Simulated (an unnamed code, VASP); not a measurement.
**Cross-check of GaN (F-43m) between VASP and the unnamed code**

Wanted: the spread between two codes on one cell, functional and k mesh. The cell is taken from a series of runs on this material, whose earlier steps may have relaxed, scaled, displaced or heated it; both programs get it as it stands.

Program: the unnamed code. Level of theory: plane waves, with VASP 6.6.1 beside it; r2SCAN. Results are calculated unless marked as measured.

**1. The structure**

The cell holds 54 atoms: 27 Ga and 27 N. Its edges and angles: a = 9.542 Å, b = 9.542 Å, c = 9.542 Å, α = 60.0°, β = 60.0°, γ = 60.0°.

Structure file:

```xyz
54
Lattice="0.0000 6.7473 6.7473 6.7473 0.0000 6.7473 6.7473 6.7473 0.0000" Properties=species:S:1:pos:R:3 pbc="T T T"
Ga    0.0000    0.0000    0.0000
Ga    2.2491    2.2491    0.0000
Ga    4.4982    4.4982    0.0000
Ga    2.2491    0.0000    2.2491
Ga    4.4981    2.2491    2.2491
Ga    6.7473    4.4982    2.2491
Ga    4.4982    0.0000    4.4982
Ga    6.7473    2.2491    4.4982
Ga    8.9964    4.4982    4.4982
Ga    0.0000    2.2491    2.2491
Ga    2.2491    4.4981    2.2491
Ga    4.4982    6.7473    2.2491
Ga    2.2491    2.2491    4.4981
Ga    4.4981    4.4981    4.4981
Ga    6.7473    6.7473    4.4981
Ga    4.4982    2.2491    6.7473
Ga    6.7473    4.4981    6.7473
Ga    8.9964    6.7473    6.7473
Ga    0.0000    4.4982    4.4982
Ga    2.2491    6.7473    4.4982
Ga    4.4982    8.9964    4.4982
Ga    2.2491    4.4982    6.7473
Ga    4.4981    6.7473    6.7473
Ga    6.7473    8.9964    6.7473
Ga    4.4982    4.4982    8.9964
Ga    6.7473    6.7473    8.9964
Ga    8.9964    8.9964    8.9964
N     1.1245    1.1245    1.1245
N     3.3736    3.3736    1.1245
N     5.6227    5.6227    1.1245
N     3.3736    1.1245    3.3736
N     5.6228    3.3736    3.3736
N     7.8719    5.6227    3.3736
N     5.6227    1.1245    5.6227
N     7.8719    3.3736    5.6227
N    10.1209    5.6227    5.6227
N     1.1245    3.3736    3.3736
N     3.3736    5.6228    3.3736
N     5.6227    7.8719    3.3736
N     3.3736    3.3736    5.6228
N     5.6228    5.6228    5.6228
N     7.8719    7.8719    5.6228
N     5.6227    3.3736    7.8719
N     7.8719    5.6228    7.8719
N    10.1209    7.8719    7.8719
N     1.1245    5.6227    5.6227
N     3.3736    7.8719    5.6227
N     5.6227   10.1209    5.6227
N     3.3736    5.6227    7.8719
N     5.6228    7.8719    7.8719
N     7.8719   10.1209    7.8719
N     5.6227    5.6227   10.1209
N     7.8719    7.8719   10.1209
N    10.1209   10.1209   10.1209
```

**2. The unnamed code: single point, r2SCAN**

The unnamed code runs on its PAW soft_1 files.

With cell and atoms fixed, the geometry can't cause a difference; cores, projectors, grids and the points listed under the comparison can.

input.yaml

```yaml
crystal:
  lattice:
    - [0.0, 6.7472908487, 6.7472908487]
    - [6.7472908487, 0.0, 6.7472908487]
    - [6.7472908487, 6.7472908487, 0.0]
  atoms:
    - { symbol: Ga, position: [0.0, 0.0, 0.0] }
    - { symbol: "N", position: [0.0833333333, 0.0833333333, 0.0833333333] }
    - { symbol: Ga, position: [0.0, 0.0, 0.3333333333] }
    - { symbol: "N", position: [0.0833333333, 0.0833333333, 0.4166666667] }
    - { symbol: Ga, position: [0.0, 0.0, 0.6666666667] }
    - { symbol: "N", position: [0.0833333333, 0.0833333333, 0.75] }
    - { symbol: Ga, position: [0.0, 0.3333333333, 0.0] }
    - { symbol: "N", position: [0.0833333333, 0.4166666667, 0.0833333333] }
    - { symbol: Ga, position: [0.0, 0.3333333333, 0.3333333333] }
    - { symbol: "N", position: [0.0833333333, 0.4166666667, 0.4166666667] }
    - { symbol: Ga, position: [0.0, 0.3333333333, 0.6666666667] }
    - { symbol: "N", position: [0.0833333333, 0.4166666667, 0.75] }
    - { symbol: Ga, position: [0.0, 0.6666666667, 0.0] }
    - { symbol: "N", position: [0.0833333333, 0.75, 0.0833333333] }
    - { symbol: Ga, position: [0.0, 0.6666666667, 0.3333333333] }
    - { symbol: "N", position: [0.0833333333, 0.75, 0.4166666667] }
    - { symbol: Ga, position: [0.0, 0.6666666667, 0.6666666667] }
    - { symbol: "N", position: [0.0833333333, 0.75, 0.75] }
    - { symbol: Ga, position: [0.3333333333, 0.0, 0.0] }
    - { symbol: "N", position: [0.4166666667, 0.0833333333, 0.0833333333] }
    - { symbol: Ga, position: [0.3333333333, 0.0, 0.3333333333] }
    - { symbol: "N", position: [0.4166666667, 0.0833333333, 0.4166666667] }
    - { symbol: Ga, position: [0.3333333333, 0.0, 0.6666666667] }
    - { symbol: "N", position: [0.4166666667, 0.0833333333, 0.75] }
    - { symbol: Ga, position: [0.3333333333, 0.3333333333, 0.0] }
    - { symbol: "N", position: [0.4166666667, 0.4166666667, 0.0833333333] }
    - { symbol: Ga, position: [0.3333333333, 0.3333333333, 0.3333333333] }
    - { symbol: "N", position: [0.4166666667, 0.4166666667, 0.4166666667] }
    - { symbol: Ga, position: [0.3333333333, 0.3333333333, 0.6666666667] }
    - { symbol: "N", position: [0.4166666667, 0.4166666667, 0.75] }
    - { symbol: Ga, position: [0.3333333333, 0.6666666667, 0.0] }
    - { symbol: "N", position: [0.4166666667, 0.75, 0.0833333333] }
    - { symbol: Ga, position: [0.3333333333, 0.6666666667, 0.3333333333] }
    - { symbol: "N", position: [0.4166666667, 0.75, 0.4166666667] }
    - { symbol: Ga, position: [0.3333333333, 0.6666666667, 0.6666666667] }
    - { symbol: "N", position: [0.4166666667, 0.75, 0.75] }
    - { symbol: Ga, position: [0.6666666667, 0.0, 0.0] }
    - { symbol: "N", position: [0.75, 0.0833333333, 0.0833333333] }
    - { symbol: Ga, position: [0.6666666667, 0.0, 0.3333333333] }
    - { symbol: "N", position: [0.75, 0.0833333333, 0.4166666667] }
    - { symbol: Ga, position: [0.6666666667, 0.0, 0.6666666667] }
    - { symbol: "N", position: [0.75, 0.0833333333, 0.75] }
    - { symbol: Ga, position: [0.6666666667, 0.3333333333, 0.0] }
    - { symbol: "N", position: [0.75, 0.4166666667, 0.0833333333] }
    - { symbol: Ga, position: [0.6666666667, 0.3333333333, 0.3333333333] }
    - { symbol: "N", position: [0.75, 0.4166666667, 0.4166666667] }
    - { symbol: Ga, position: [0.6666666667, 0.3333333333, 0.6666666667] }
    - { symbol: "N", position: [0.75, 0.4166666667, 0.75] }
    - { symbol: Ga, position: [0.6666666667, 0.6666666667, 0.0] }
    - { symbol: "N", position: [0.75, 0.75, 0.0833333333] }
    - { symbol: Ga, position: [0.6666666667, 0.6666666667, 0.3333333333] }
    - { symbol: "N", position: [0.75, 0.75, 0.4166666667] }
    - { symbol: Ga, position: [0.6666666667, 0.6666666667, 0.6666666667] }
    - { symbol: "N", position: [0.75, 0.75, 0.75] }
basis:
  ecutwfc: 500
  xc_grid: 2
hamiltonian:
  xc: r2scan
  pseudopotentials: { kind: paw, paw: { folder: soft_1 } }
kpoints:
  mp_grid: { grid: [1, 1, 1], shift: [0.25, 0.25, 0.25] }
scf:
  occupations: { method: fermi_dirac, width: 0.01 }
  max_iter: 100
  lower_state_search: "off"
checkpoint:
  write: "../pristine.sampling_quarter.run"
  compress: false
  write_wavefunctions: false
  write_every: 100000
```

Started as:

```sh
dft run input.yaml --threads 32 --pin off --max-ram 84787MiB --backend cuda --events-out ev --progress --plain --runs-dir out --max-vram 78GiB
```

Numbers of over 12 decimals in the logs are rounded to 6 here.

Log:

```text
Engine: dft, aarch64-unknown-linux-gnu
Pseudopotentials: kind: paw
Pseudopotential: Ga, paw, valence charge 13, recommended cutoff 500 eV (meta_gga), soft_1/Ga.paw
Pseudopotential: N, paw, valence charge 5, recommended cutoff 500 eV (meta_gga), soft_1/N.paw
Functional definition: r2SCAN
  parameter k0 = 0.174
  parameter k1 = 0.065
  parameter a1 = 4.9479
  exchange = r2scan_x(k0 = k0, k1 = k1, a1 = a1)
  correlation = r2scan_c
device memory: the entry about to start is reckoned to put 4.5 GiB on a device that reports 174.3 GiB free (of which the cap on the GPU budget leaves the run 78.0 GiB)
GPU FFT provider: cuFFT
GPU libraries: cuBLAS 13.8.1, cuFFT 12.4.0, cuSOLVER 12.3.2
GPU matrix products: emulated (plane waves: as basis.precision tells), large ones in fixed point in workspaces of 1.00 GiB
Crystal: 54 atoms, lattice volume = 614.353 Å³
Basis set: ecut = 500 eV, 15593 PW (Γ), exchange–correlation on 144×144×144 points (8 copies of the dense FFT grid, shifted against one another)
Bands: 297, of which v1, the nominal top of the filled ones, is band 243 counted from 1 (242 counted from 0)
Symmetry: 162 space group operations
k-points: 1
Non-local potential: Ga, projectors of the file, l = 0: 2, l = 1: 2, l = 2: 3, l = 3: 1
Non-local potential: N, projectors of the file, l = 0: 2, l = 1: 2, l = 2: 1
PAW form: soft (Blöchl's): semilocal exchange-correlation on the pseudo side does not see the compensation charge
PAW frozen core: Ga, regenerated for the run's functional (the file was generated under x = pbe(κ = 0.804, μ = 0.219515), c = pbe(β = 0.066725))
PAW frozen core: N, regenerated for the run's functional (the file was generated under x = pbe(κ = 0.804, μ = 0.219515), c = pbe(β = 0.066725))
PAW one-centre angular grid: Ga, 590 points (default); XC on 160 Gauss nodes
PAW one-centre angular grid: N, 302 points (default); XC on 160 Gauss nodes
Initial density: superposition of atomic densities (chi_scale 0.1, normalization cell, long waves kept (reshape's long-wave potential 0.00 eV rms))
Initial wavefunctions: pseudopotential atomic-orbital guess
GPU buffer pool allocated for 373248 grid points (all kernels)
GPU transforms: local potential and band sums: pruned to the plane-wave sphere, on 72×72×72
Functional: x = r2scan, c = r2scan; τ floored in thin density (d = 2e-4 eV/Å³)
SCF iter   1: F=-112733.044734 eV  HF=-112772.471901 eV  |Δ(HF+E_count)|=         —  Δρ=1.18e-1  dr2=7.03e1  dr2_τ=8.19e0  Hψ=936
preconditioner: auto → Resta (q_TF=auto, 2.624 Å⁻¹)  ε∞=4.5  [insulator: Δε(μ)=3.370 eV  Ē_g=17.773 eV  σ=0.010 eV  W_gap=1.00  n_scr=168 (ndim 8)  ℏωp=33.0 eV  f_vac=0.000  D(μ)=0.00/eV (n_scr^D=0)  ε∞_Penn≈4.5]
SCF iter   2: F=-112757.470474 eV  HF=-112757.477124 eV  |Δ(HF+E_count)|=    1.50e1  Δρ=5.29e-2  dr2=9.78e0  dr2_τ=1.02e0  Hψ=599
SCF iter   3: F=-112758.414994 eV  HF=-112758.591042 eV  |Δ(HF+E_count)|=    1.11e0  Δρ=1.82e-2  dr2=1.52e0  dr2_τ=9.90e-2  Hψ=257
automatic band count: iteration 3 solves 281 bands in place of 297: the levels show a gap, and the empty bands left out lie too high to hold charge; the band table lists the bands solved (type scf.n_extra_bands for more)
SCF iter   4: F=-112758.550189 eV  HF=-112758.525677 eV  |Δ(HF+E_count)|=   6.54e-2  Δρ=3.33e-3  dr2=4.45e-2  dr2_τ=1.82e-3  Hψ=500
SCF iter   5: F=-112758.547145 eV  HF=-112758.562567 eV  |Δ(HF+E_count)|=   3.69e-2  Δρ=1.34e-3  dr2=6.59e-3  dr2_τ=2.20e-4  Hψ=495
SCF iter   6: F=-112758.554214 eV  HF=-112758.554187 eV  |Δ(HF+E_count)|=   8.38e-3  Δρ=2.50e-4  dr2=3.33e-4  dr2_τ=9.15e-6  Hψ=499
SCF iter   7: F=-112758.554482 eV  HF=-112758.554439 eV  |Δ(HF+E_count)|=   2.52e-4  Δρ=7.49e-5  dr2=1.71e-5  dr2_τ=7.88e-7  Hψ=493
SCF iter   8: F=-112758.556231 eV  HF=-112758.556230 eV  |Δ(HF+E_count)|=   1.79e-3  Δρ=2.10e-5  dr2=2.25e-6  dr2_τ=5.13e-8  Hψ=524
SCF iter   9: F=-112758.556231 eV  HF=-112758.556231 eV  |Δ(HF+E_count)|=   1.26e-6  Δρ=4.00e-6  dr2=6.50e-8  dr2_τ=1.48e-9  Hψ=814
SCF 1 converged in 9 iterations: F = -112758.556231 eV  dr2 = 6.50e-8
  greatest PAW one-centre occupation: 0.994 electrons in one spin orbital (limit 2), on the Ga atom at site 52 (counted from 0), in its partial waves of l = 2
SCF converged after 9 iterations
Free energy (F): -112758.556231 eV
Harris-Foulkes:  -112758.556231 eV  (|F-HF|=3.20e-8)
Internal energy: -112758.556231 eV  (E = F + TS)
E sigma→0 (E₀):  -112758.556231 eV
Fermi energy:    10.877720 eV
--- Per-component energies (eV) ---
  E_band       = -396.717057
  E_kinetic    = 6504.609090
  E_local      = -38157.309284  (includes V_loc(G=0)·N_el)
  E_nonlocal   = -1428.292999
  E_hartree    = 24241.762662
  E_xc         = -3127.154440
  E_vxc        = -3779.106214  (∫ρ·V_xc dr)
  E_paw        = -57829.076993  (= ΣΔE_a)
  E_vpaw       = -12226.037524  (= ΣTr[D̂ρ^β])
  E_aug_tail   = 0.000434  (compensation charges beyond the density's cutoff)
  E_vtau       = 205.902704  (kinetic-family band-sum trace: ∫τ·v_τ [+ j·A + Jᵃ·Aᵃ] dr)
  E_ewald      = -42944.663686
  E_core_change = -18.431014  (= ΣΔE_core)
  E_smearing   = -0.000000  (= −TS)
  E_closure    = 0.000000  (closes the sum)
  Σ components = -112758.556231   (vs F -112758.556231, Δ=0.00e0)
```

Elapsed: 1.3 s, on 1 × NVIDIA GB200 (shared by up to 2 runs) with 32 threads of Arm Neoverse V2, shared host; peak memory 1.3 GiB.

In the SCF lines HF is the Harris–Foulkes energy and dr2 the Hartree energy of the density residual, in eV; the loop may stop once dr2 is under the threshold and the program's other checks hold. Hψ counts applications of the Hamiltonian.

**3. VASP: single point, r2SCAN**

The same cell, functional, mesh and smearing now go to VASP, with its own data sets.

Lines of VASP's logs that name or quote its potential files are left out.

INCAR

```
SYSTEM = GaN
PREC = Accurate
ENCUT = 580
EDIFF = 1E-06
NELM = 120
ISMEAR = -1
SIGMA = 0.01
LREAL = Auto
ALGO = Normal
METAGGA = R2SCAN
LASPH = .TRUE.
NBANDS = 288
LORBIT = 11
LWAVE = .FALSE.
LCHARG = .FALSE.
ISIF = 2
ISYM = 2
GGA_COMPAT = .FALSE.
EFERMI = MIDGAP
LMIXTAU = .TRUE.
NCORE = 2
```

POSCAR

```
GaN
1.0
    0.0000000000      6.7472908487      6.7472908487
    6.7472908487      0.0000000000      6.7472908487
    6.7472908487      6.7472908487      0.0000000000
Ga N
27 27
Direct
    0.0000000000      0.0000000000      0.0000000000
    0.0000000000      0.0000000000      0.3333300000
    0.0000000000      0.0000000000      0.6666700000
    0.0000000000      0.3333300000      0.0000000000
    0.0000000000      0.3333300000      0.3333300000
    0.0000000000      0.3333300000      0.6666700000
    0.0000000000      0.6666700000      0.0000000000
    0.0000000000      0.6666700000      0.3333300000
    0.0000000000      0.6666700000      0.6666700000
    0.3333300000      0.0000000000      0.0000000000
    0.3333300000      0.0000000000      0.3333300000
    0.3333300000      0.0000000000      0.6666700000
    0.3333300000      0.3333300000      0.0000000000
    0.3333300000      0.3333300000      0.3333300000
    0.3333300000      0.3333300000      0.6666700000
    0.3333300000      0.6666700000      0.0000000000
    0.3333300000      0.6666700000      0.3333300000
    0.3333300000      0.6666700000      0.6666700000
    0.6666700000      0.0000000000      0.0000000000
    0.6666700000      0.0000000000      0.3333300000
    0.6666700000      0.0000000000      0.6666700000
    0.6666700000      0.3333300000      0.0000000000
    0.6666700000      0.3333300000      0.3333300000
    0.6666700000      0.3333300000      0.6666700000
    0.6666700000      0.6666700000      0.0000000000
    0.6666700000      0.6666700000      0.3333300000
    0.6666700000      0.6666700000      0.6666700000
    0.0833300000      0.0833300000      0.0833300000
    0.0833300000      0.0833300000      0.4166700000
    0.0833300000      0.0833300000      0.7500000000
    0.0833300000      0.4166700000      0.0833300000
    0.0833300000      0.4166700000      0.4166700000
    0.0833300000      0.4166700000      0.7500000000
    0.0833300000      0.7500000000      0.0833300000
    0.0833300000      0.7500000000      0.4166700000
    0.0833300000      0.7500000000      0.7500000000
    0.4166700000      0.0833300000      0.0833300000
    0.4166700000      0.0833300000      0.4166700000
    0.4166700000      0.0833300000      0.7500000000
    0.4166700000      0.4166700000      0.0833300000
    0.4166700000      0.4166700000      0.4166700000
    0.4166700000      0.4166700000      0.7500000000
    0.4166700000      0.7500000000      0.0833300000
    0.4166700000      0.7500000000      0.4166700000
    0.4166700000      0.7500000000      0.7500000000
    0.7500000000      0.0833300000      0.0833300000
    0.7500000000      0.0833300000      0.4166700000
    0.7500000000      0.0833300000      0.7500000000
    0.7500000000      0.4166700000      0.0833300000
    0.7500000000      0.4166700000      0.4166700000
    0.7500000000      0.4166700000      0.7500000000
    0.7500000000      0.7500000000      0.0833300000
    0.7500000000      0.7500000000      0.4166700000
    0.7500000000      0.7500000000      0.7500000000
```

KPOINTS

```
Points of the shifted mesh
1
Reciprocal
 0.2500000000  0.2500000000  0.2500000000 1
```

Potentials, in the order of the species: Ga_d and N (PBE family, release 64).

Started as:

```sh
mpirun -np 8 vasp_std
```

Log:

```text
[banner, memory and clock lines left out]
running    8 mpi-ranks, on    1 nodes
[...]
|                                                                             |
|               ----> ADVICE to this user running VASP <----                  |
|                                                                             |
|     You enforced a specific xc type in the INCAR file but a different       |
|     [... a line on the potential file left out ...]
|     I HOPE YOU KNOW WHAT YOU ARE DOING!                                     |
|                                                                             |

 LDA part: xc-table for (None), standard interpolation
 POSCAR, INCAR and KPOINTS ok, starting setup
[...]
entering main loop
       N       E                     dE             d eps       ncg     rms          rms(c)
DAV:   1     0.938452210156E+04    0.93845E+04   -0.18663E+05   592   0.346E+03
DAV:   2     0.189841865162E+04   -0.74861E+04   -0.70808E+04   576   0.101E+03
DAV:   3    -0.337275155890E+03   -0.22357E+04   -0.20972E+04   664   0.348E+02
DAV:   4    -0.677070644801E+03   -0.33980E+03   -0.32618E+03   640   0.134E+02
[...]
DAV:  24    -0.587643641842E+03   -0.56642E-04   -0.66021E-06   504   0.132E-02    0.505E-03
DAV:  25    -0.587643652039E+03   -0.10197E-04   -0.39617E-06   504   0.821E-03    0.197E-03
DAV:  26    -0.587643652892E+03   -0.85356E-06   -0.86409E-07   360   0.367E-03
   1 F= -.58764365E+03 E0= -.58764365E+03  d E =0.000000E+00
```

OUTCAR, selected parts (step 3):

```text
  Total        5.2787746      5.2787746      5.2787746     -2.8815540     -2.8815540     -2.8815540
  in kB       13.7665592     13.7665592     13.7665592     -7.5148281     -7.5148281     -7.5148281
  external PRESSURE =      13.7665592 kB  Pullay stress =       0.0000000 kB

 POSITION                                       TOTAL-FORCE (eV/Angst)
 -----------------------------------------------------------------------------------
      0.00000      0.00000      0.00000         0.008704      0.008704      0.008704
      2.24907      2.24907      0.00000         0.008866      0.008866      0.013611
      4.49822      4.49822      0.00000         0.007514      0.007514      0.012912
      2.24907      0.00000      2.24907         0.008866      0.013611      0.008866
      4.49815      2.24907      2.24907         0.011751      0.005543      0.005543
      6.74729      4.49822      2.24907         0.004308      0.008469      0.009125
      4.49822      0.00000      4.49822         0.007514      0.012912      0.007514
      6.74729      2.24907      4.49822         0.004308      0.009125      0.008469
      8.99643      4.49822      4.49822        -0.000799      0.016997      0.016997
      0.00000      2.24907      2.24907         0.013611      0.008866      0.008866
      2.24907      4.49815      2.24907         0.005543      0.011751      0.005543
      4.49822      6.74729      2.24907         0.008469      0.004308      0.009125
      2.24907      2.24907      4.49815         0.005543      0.005543      0.011751
      4.49815      4.49815      4.49815         0.012830      0.012830      0.012830
[...]
-----------------------------------------------------------------------------------
    total drift:                               -0.000107     -0.000107     -0.000107

  FREE ENERGIE OF THE ION-ELECTRON SYSTEM (eV)
  ---------------------------------------------------
  free  energy   TOTEN  =      -587.6436528924 eV

  energy  without entropy=     -587.6436528924  energy(sigma->0) =     -587.64365289

[... 3 further parts left out ...]
[key lines of the parts left out:]
E-fermi :   6.5007
```

The run ends at a pressure of 1.38 GPa, with forces up to 0.025 eV/Å.

**4. Comparison**

Known differences besides the potentials themselves: VASP keeps PBE cores, the unnamed code makes them for the functional; the cutoff is 500 eV in the unnamed code and 580 eV in VASP (PREC = Accurate, projectors in real space). Total energies have different zeros and are not compared.

The two programs side by side:

```tsv
quantity	unnamed code	VASP	difference
gap on the k mesh (eV)	2.873	2.863	+0.010
```

A gap on the mesh is an upper bound, since the band edges may lie between its points.

**5. Results**

```yaml
difference_in_gap_on_the_k_mesh_single_point_r2scan: 0.010 eV
```

**Reading.** The difference in gap on the k mesh is 0.010 eV (single point, r2SCAN), within the 0.08 eV picked in this series as the mark of a large difference. Such differences can come from data sets, numerical settings and the points named under the comparisons, not from the functional's error against experiment.

[Lines on the potential files, build, host, timing and source positions are cut from VASP's logs without a mark.]

[Logs are printed without paths, hosts, clocks, repeated set-up lines and the standing remarks that a program may print on its own settings, such as how far it seeks lower states.]

[Hosts, paths, dates, database ids (printed as entryN), source tags and the programs' standing remarks are cut or masked in the printed files.]

[VASP runs that did not converge can be left out without a line of their own.]
